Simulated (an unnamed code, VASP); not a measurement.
# SnO2: VASP beside the unnamed code, part 2 of 3

Aim: how closely do two programs agree when they are given the same cell, functional and k mesh? The cell is taken from a series of runs on this material, whose earlier steps may have relaxed, scaled, displaced or heated it; both programs get it as it stands.

VASP 6.6.1 and the unnamed code.

So far: The structure; the unnamed code: zone-centre phonons, PBE.

## 3. VASP: zone-centre phonons, PBE

Level of this step: PBE; plane waves and PAW (Sn_d, O) (VASP).

The same cell, functional and mesh now go to VASP, with its own data sets.

Lines of VASP's logs that name or quote its potential files are left out.

Input file INCAR:

```
SYSTEM = SnO2
PREC = Accurate
ENCUT = 600
EDIFF = 1E-08
NELM = 120
ISMEAR = 0
SIGMA = 0.01
LREAL = .FALSE.
ALGO = Normal
GGA = PE
NBANDS = 19
LORBIT = 11
LWAVE = .FALSE.
LCHARG = .FALSE.
ISIF = 2
IBRION = 8
LEPSILON = .TRUE.
LASPH = .TRUE.
GGA_COMPAT = .FALSE.
EFERMI = MIDGAP
NELMDL = -8
```

Input file POSCAR:

```
SnO2
1.0
    3.1019443762      0.0000000000      0.0000000000
   -1.5509721881      2.6863626309      0.0000000000
    0.0000000000      0.0000000000     28.7000000000
Sn O
1 2
Direct
    0.3333333333      0.6666666667      0.3484320557
    0.6666666667      0.3333333333      0.3913020119
    0.6666666667      0.3333333333      0.3055620995
```

Input file KPOINTS:

```
Automatic mesh
0
Gamma
12 12 1
0 0 0
```

The projector-augmented-wave data sets are Sn_d and O (PBE family, release 64).

Command:

```console
$ export OMP_NUM_THREADS=3
$ mpirun -np 1 vasp_std
```

Output:

```text
[banner, memory and clock lines left out]
running    1 mpi-ranks, on    1 nodes
 distrk:  each k-point on    1 cores,    1 groups
 distr:  one band on    1 cores,    1 groups
 Offloading initialized ...    1 GPUs detected
 POSCAR found type information on POSCAR SnO
 POSCAR found :  2 types and       3 ions
 LDA part: xc-table for (Slater+PW92), standard interpolation
 POSCAR, INCAR and KPOINTS ok, starting setup
 FFT: planning ... GRIDC
 FFT: planning ... GRID_SOFT
 FFT: planning ... GRID
 WAVECAR not read
 entering main loop
       N       E                     dE             d eps       ncg     rms          rms(c)
DAV:   1     0.254194771483E+03    0.25419E+03   -0.12327E+04   810   0.126E+03
DAV:   2     0.184206869852E+02   -0.23577E+03   -0.22701E+03   985   0.288E+02
DAV:   3    -0.186383776212E+02   -0.37059E+02   -0.36656E+02   882   0.136E+02
DAV:   4    -0.196937713119E+02   -0.10554E+01   -0.10546E+01  1054   0.278E+01
DAV:   5    -0.197107802930E+02   -0.17009E-01   -0.17008E-01   964   0.358E+00
DAV:   6    -0.197114808678E+02   -0.70057E-03   -0.70056E-03  1003   0.699E-01
DAV:   7    -0.197115171976E+02   -0.36330E-04   -0.36330E-04  1052   0.131E-01
DAV:   8    -0.197115174061E+02   -0.20845E-06   -0.20845E-06  1013   0.100E-02    0.102E+01
DAV:   9    -0.167835098622E+02    0.29280E+01   -0.15029E+01  1129   0.664E+01    0.435E+00
DAV:  10    -0.167672662646E+02    0.16244E-01   -0.10458E+00   778   0.791E+00    0.220E+00
DAV:  11    -0.167360620215E+02    0.31204E-01   -0.14390E-01   984   0.306E+00    0.717E-01
DAV:  12    -0.167307698171E+02    0.52922E-02   -0.17969E-02  1160   0.183E+00    0.148E-01
DAV:  13    -0.167316302943E+02   -0.86048E-03   -0.26173E-03   925   0.498E-01    0.512E-02
DAV:  14    -0.167317624941E+02   -0.13220E-03   -0.52032E-04  1190   0.283E-01    0.233E-02
[...]
DAV:  22    -0.167321318376E+02   -0.32262E-06   -0.19762E-08   734   0.144E-03    0.853E-05
DAV:  23    -0.167321320593E+02   -0.22170E-06   -0.40046E-09   788   0.579E-04    0.152E-04
DAV:  24    -0.167321322284E+02   -0.16910E-06   -0.25653E-09   664   0.309E-04    0.485E-05
DAV:  25    -0.167321323894E+02   -0.16098E-06   -0.17214E-09   726   0.276E-04    0.989E-05
DAV:  26    -0.167321324290E+02   -0.39603E-07   -0.67024E-10   738   0.226E-04    0.140E-05
DAV:  27    -0.167321324461E+02   -0.17162E-07   -0.61787E-11   701   0.861E-05    0.554E-06
DAV:  28    -0.167321324597E+02   -0.13564E-07   -0.79084E-11   647   0.754E-05    0.518E-06
DAV:  29    -0.167321324623E+02   -0.25775E-08   -0.12909E-11   651   0.481E-05
 LRF_COMMUTATOR internal error: the vector H(1)-e(1) S(1) |phi(0)> is not orthogonal to |phi(0)>
   (-1.1134432465497758E-004,-1.1217589357404023E-014)
 LRF_COMMUTATOR internal error: the vector H(1)-e(1) S(1) |phi(0)> is not orthogonal to |phi(0)>
   (-1.6818211045117361E-004,1.6122519985728445E-014)
 LRF_COMMUTATOR internal error: the vector H(1)-e(1) S(1) |phi(0)> is not orthogonal to |phi(0)>
   (-1.0845836913860561E-004,8.9216828369487189E-015)
 LRF_COMMUTATOR internal error: the vector H(1)-e(1) S(1) |phi(0)> is not orthogonal to |phi(0)>
   (-1.0147215189843482E-004,5.3524892851264383E-015)
 LRF_COMMUTATOR internal error: the vector H(1)-e(1) S(1) |phi(0)> is not orthogonal to |phi(0)>
   (-1.1134432465497758E-004,-1.1217589357404023E-014)
 LRF_COMMUTATOR internal error: the vector H(1)-e(1) S(1) |phi(0)> is not orthogonal to |phi(0)>
   (-1.6818211045117361E-004,1.6122519985728445E-014)
 LRF_COMMUTATOR internal error: the vector H(1)-e(1) S(1) |phi(0)> is not orthogonal to |phi(0)>
   (-1.0845836913860561E-004,8.9216828369487189E-015)
 LRF_COMMUTATOR internal error: the vector H(1)-e(1) S(1) |phi(0)> is not orthogonal to |phi(0)>
   (-1.0147215189843482E-004,5.3524892851264383E-015)
 LRF_COMMUTATOR internal error: the vector H(1)-e(1) S(1) |phi(0)> is not orthogonal to |phi(0)>
   (-1.1134432465497758E-004,-1.1217589357404023E-014)
 LRF_COMMUTATOR internal error: the vector H(1)-e(1) S(1) |phi(0)> is not orthogonal to |phi(0)>
   (-1.6818211045117361E-004,1.6122519985728445E-014)
 LRF_COMMUTATOR internal error: the vector H(1)-e(1) S(1) |phi(0)> is not orthogonal to |phi(0)>
   (-1.0845836913860561E-004,8.9216828369487189E-015)
 LRF_COMMUTATOR internal error: the vector H(1)-e(1) S(1) |phi(0)> is not orthogonal to |phi(0)>
[...]
RMM:  13    -0.588929789779E+00    0.15367E-07   -0.16195E-08  1566   0.580E-05    0.440E-06
 change of polarisation eV/A/(eV/A) component  2 :    -0.163     1.091     0.000
 dielectric tensor                  component  2 :    -0.123     1.825     0.000
 Linear response to external field, progress :
  Direction:   3
       N       E                     dE             d eps       ncg     rms          rms(c)
RMM:   1    -0.125798556567E+00   -0.12580E+00    0.11118E+00  1259   0.773E+00
RMM:   2    -0.490026166774E+00   -0.36423E+00   -0.12123E-01  1358   0.159E+00    0.333E+00
RMM:   3    -0.407481140713E+00    0.82545E-01   -0.13973E+00  1450   0.616E+00    0.431E+00
RMM:   4    -0.158825807770E+00    0.24866E+00   -0.66852E-01  1282   0.345E+00    0.810E-01
RMM:   5    -0.101920176869E+00    0.56906E-01   -0.15663E-01  1386   0.205E+00    0.176E-01
RMM:   6    -0.975369105705E-01    0.43833E-02   -0.41071E-03  1365   0.446E-01    0.152E-01
[...]
RMM:  10    -0.203498034825E+00   -0.40235E-07    0.22511E-07  6233   0.381E-04    0.226E-05
RMM:  11    -0.203498121739E+00   -0.86914E-07    0.14825E-07  6187   0.178E-04    0.134E-05
RMM:  12    -0.203498173298E+00   -0.51559E-07    0.11924E-07  6065   0.922E-05    0.304E-06
RMM:  13    -0.203498188775E+00   -0.15477E-07    0.10553E-07  5947   0.510E-05    0.221E-06
RMM:  14    -0.203498202896E+00   -0.14121E-07    0.97335E-08  5235   0.306E-05    0.125E-06
RMM:  15    -0.203498219373E+00   -0.16476E-07    0.79486E-08  4899   0.199E-05    0.884E-07
RMM:  16    -0.203498214502E+00    0.48709E-08    0.69555E-08  4020   0.138E-05    0.501E-07
 first order change of Fermi-energy   0.29834E-05
 force on displaced ion       1 direction 1 : -10.085   0.000   0.000
 Born effective charge ion    1 direction 1 :   4.133   0.000   0.000
 Linear response progress:
  Degree of freedom:   2/  4
       N       E                     dE             d eps       ncg     rms          rms(c)
RMM:   1    -0.248630015752E+00   -0.24863E+00    0.24111E+00   944   0.193E+01
RMM:   2    -0.252196355485E+00   -0.35663E-02   -0.22166E-02  1291   0.124E+00    0.143E-01
RMM:   3    -0.250246351167E+00    0.19500E-02   -0.25212E-03  1367   0.379E-01    0.988E-02
RMM:   4    -0.248533428343E+00    0.17129E-02   -0.15116E-03  1385   0.275E-01    0.503E-02
RMM:   5    -0.248359301579E+00    0.17413E-03   -0.10191E-04  1410   0.737E-02    0.235E-02
RMM:   6    -0.248207436243E+00    0.15187E-03   -0.52081E-05  1386   0.452E-02    0.117E-02
RMM:   7    -0.248245545549E+00   -0.38109E-04   -0.22455E-06  1394   0.157E-02    0.216E-03
RMM:   8    -0.248257221913E+00   -0.11676E-04   -0.25854E-06  1402   0.757E-03    0.167E-03
RMM:   9    -0.248254165978E+00    0.30559E-05   -0.26399E-06  1419   0.590E-03    0.959E-04
RMM:  10    -0.248259046998E+00   -0.48810E-05   -0.11431E-06  1375   0.248E-03    0.290E-04
RMM:  11    -0.248259616268E+00   -0.56927E-06   -0.57753E-07  1428   0.130E-03    0.207E-04
RMM:  12    -0.248258264470E+00    0.13518E-05   -0.51404E-07  1459   0.931E-04    0.137E-04
RMM:  13    -0.248258430001E+00   -0.16553E-06    0.81471E-09  1491   0.332E-04    0.575E-05
RMM:  14    -0.248258920410E+00   -0.49041E-06    0.88023E-08  1450   0.316E-04    0.398E-05
RMM:  15    -0.248258722184E+00    0.19823E-06    0.25932E-07  1472   0.144E-04    0.232E-05
RMM:  16    -0.248258795835E+00   -0.73651E-07    0.19085E-07  1455   0.872E-05    0.164E-05
RMM:  17    -0.248258828099E+00   -0.32265E-07   -0.91928E-08  1401   0.889E-05    0.700E-06
RMM:  18    -0.248258802351E+00    0.25749E-07    0.11337E-07  1504   0.204E-05    0.371E-06
RMM:  19    -0.248258800104E+00    0.22469E-08    0.36236E-08  1379   0.225E-05    0.232E-06
 first order change of Fermi-energy  -0.10259E-02
 force on displaced ion       1 direction 3 :  -0.000   0.000 -24.282
 Born effective charge ion    1 direction 3 :   0.000   0.000   0.627
 Linear response progress:
  Degree of freedom:   3/  4
       N       E                     dE             d eps       ncg     rms          rms(c)
RMM:   1    -0.365591054800E+00   -0.36559E+00    0.23702E-01  5957   0.384E+00
RMM:   2    -0.354352288691E+00    0.11239E-01   -0.91144E-03  4721   0.106E+00    0.170E-01
RMM:   3    -0.356077945151E+00   -0.17257E-02   -0.12780E-03  5005   0.287E-01    0.934E-02
RMM:   4    -0.357657672400E+00   -0.15797E-02   -0.40144E-04  4793   0.156E-01    0.155E-02
RMM:   5    -0.357616196446E+00    0.41476E-04   -0.35502E-05  5363   0.436E-02    0.541E-03
RMM:   6    -0.357536480517E+00    0.79716E-04   -0.72969E-06  5553   0.179E-02    0.168E-03
RMM:   7    -0.357548054803E+00   -0.11574E-04   -0.23186E-06  5703   0.637E-03    0.843E-04
RMM:   8    -0.357546220904E+00    0.18339E-05    0.94839E-07  5699   0.256E-03    0.329E-04
RMM:   9    -0.357545762466E+00    0.45844E-06    0.25325E-09  5814   0.108E-03    0.115E-04
RMM:  10    -0.357546605161E+00   -0.84270E-06   -0.19647E-07  5783   0.442E-04    0.250E-05
RMM:  11    -0.357546611499E+00   -0.63382E-08    0.38476E-08  6157   0.168E-04    0.838E-06
 first order change of Fermi-energy  -0.88385E-04
 force on displaced ion       2 direction 1 :  -2.444  -0.002  -0.001
 Born effective charge ion    2 direction 1 :  -2.067  -0.000  -0.000
 Linear response progress:
  Degree of freedom:   4/  4
       N       E                     dE             d eps       ncg     rms          rms(c)
RMM:   1    -0.411636927357E+00   -0.41164E+00    0.23061E-01  1443   0.409E+00
RMM:   2    -0.400537190860E+00    0.11100E-01   -0.13528E-02  1286   0.858E-01    0.207E-01
RMM:   3    -0.400945583160E+00   -0.40839E-03   -0.23135E-03  1333   0.330E-01    0.843E-02
RMM:   4    -0.401354115659E+00   -0.40853E-03   -0.24623E-04  1336   0.125E-01    0.664E-02
RMM:   5    -0.401664426479E+00   -0.31031E-03   -0.21005E-04  1399   0.990E-02    0.238E-02
RMM:   6    -0.401825850949E+00   -0.16142E-03   -0.29769E-05  1446   0.354E-02    0.800E-03
RMM:   7    -0.401727048044E+00    0.98803E-04   -0.41088E-06  1330   0.153E-02    0.155E-03
RMM:   8    -0.401729076471E+00   -0.20284E-05   -0.41769E-07  1343   0.492E-03    0.113E-03
RMM:   9    -0.401712025639E+00    0.17051E-04   -0.90431E-07  1347   0.439E-03    0.498E-04
RMM:  10    -0.401702885865E+00    0.91398E-05   -0.37976E-07  1407   0.237E-03    0.262E-04
RMM:  11    -0.401696036434E+00    0.68494E-05   -0.26615E-07  1439   0.127E-03    0.168E-04
RMM:  12    -0.401694322485E+00    0.17139E-05   -0.80006E-07  1378   0.761E-04    0.644E-05
RMM:  13    -0.401693289260E+00    0.10332E-05   -0.14301E-06  1491   0.437E-04    0.488E-05
RMM:  14    -0.401692541333E+00    0.74793E-06   -0.84804E-08  1384   0.314E-04    0.247E-05
RMM:  15    -0.401692199545E+00    0.34179E-06    0.83770E-08  1451   0.123E-04    0.139E-05
RMM:  16    -0.401691953624E+00    0.24592E-06    0.83609E-08  1412   0.125E-04    0.831E-06
RMM:  17    -0.401691881033E+00    0.72591E-07   -0.15266E-07  1457   0.724E-05    0.486E-06
RMM:  18    -0.401691815787E+00    0.65246E-07    0.39459E-08  1400   0.640E-05    0.239E-06
RMM:  19    -0.401691792626E+00    0.23161E-07   -0.99847E-09  1483   0.277E-05    0.819E-07
RMM:  20    -0.401691789083E+00    0.35427E-08   -0.35314E-08  1358   0.126E-05    0.521E-07
 first order change of Fermi-energy  -0.88785E+00
 force on displaced ion       2 direction 3 :   0.000  -0.000 -17.380
 Born effective charge ion    2 direction 3 :   0.000   0.000  -0.314
 Born effective charges drift removed
 Linear response finished
```

[end of part 2 of 3]

[Lines on the potential files, build, host, timing and source positions are cut from VASP's logs without a mark.]

[Logs are printed without paths, hosts, clocks, repeated set-up lines and the standing remarks that a program may print on its own settings, such as how far it seeks lower states.]

[Hosts, paths, dates, database ids (printed as entryN), source tags and the programs' standing remarks are cut or masked in the printed files.]

[VASP runs that did not converge can be left out without a line of their own.]
